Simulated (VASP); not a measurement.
Input:

```yaml
crystal:
  lattice:
    - [6.18972, 0.00000, 0.00000]
    - [0.00000, 4.37679, 0.00000]
    - [0.00000, 0.00000, 32.82825]
  atoms:
    - { symbol: In, position: [0.94358, 0.00000, 0.71881] }
    - { symbol: In, position: [0.51740, 0.50000, 0.67065] }
    - { symbol: In, position: [0.01038, 0.00000, 0.59867] }
    - { symbol: In, position: [0.51016, 0.50000, 0.53453] }
    - { symbol: In, position: [0.01016, 0.00000, 0.46547] }
    - { symbol: In, position: [0.51038, 0.50000, 0.40133] }
    - { symbol: In, position: [0.01740, 0.00000, 0.32935] }
    - { symbol: In, position: [0.44358, 0.50000, 0.28119] }
    - { symbol: As, position: [0.26583, 0.00000, 0.66565] }
    - { symbol: As, position: [0.73378, 0.50000, 0.74193] }
    - { symbol: As, position: [0.26075, 0.00000, 0.53231] }
    - { symbol: As, position: [0.75812, 0.50000, 0.60148] }
    - { symbol: As, position: [0.25812, 0.00000, 0.39852] }
    - { symbol: As, position: [0.76075, 0.50000, 0.46769] }
    - { symbol: As, position: [0.23378, 0.00000, 0.25807] }
    - { symbol: As, position: [0.76583, 0.50000, 0.33435] }
```

Method: PBE GGA, VASP's PBE PAW potentials (set 64) (plane waves; VASP 6.6.1). Run with PREC = Normal, 400 eV cut-off, 4×5×1 Γ-centred mesh, Gaussian smearing of 0.050 eV, potentials In_d As.

Unless said otherwise, spin-orbit coupling is left out, though it shifts the bands of the heavy elements here.

Problem. Predict the energy per atom (σ→0), band gap (on the k-mesh) with the smallest direct gap where there is one.

Solution. 
```
Property                                     Result
-----------------------------------  --------------
band gap (on the k-mesh)                    0.31 eV
smallest direct gap (on the k-mesh)         0.31 eV
energy per atom (σ→0)                -3.761 eV/atom
```

Only differences to runs with the same potentials and settings are physical.

The cell is a thin slab with vacuum, built from InAs (zinc blende): (110) face.
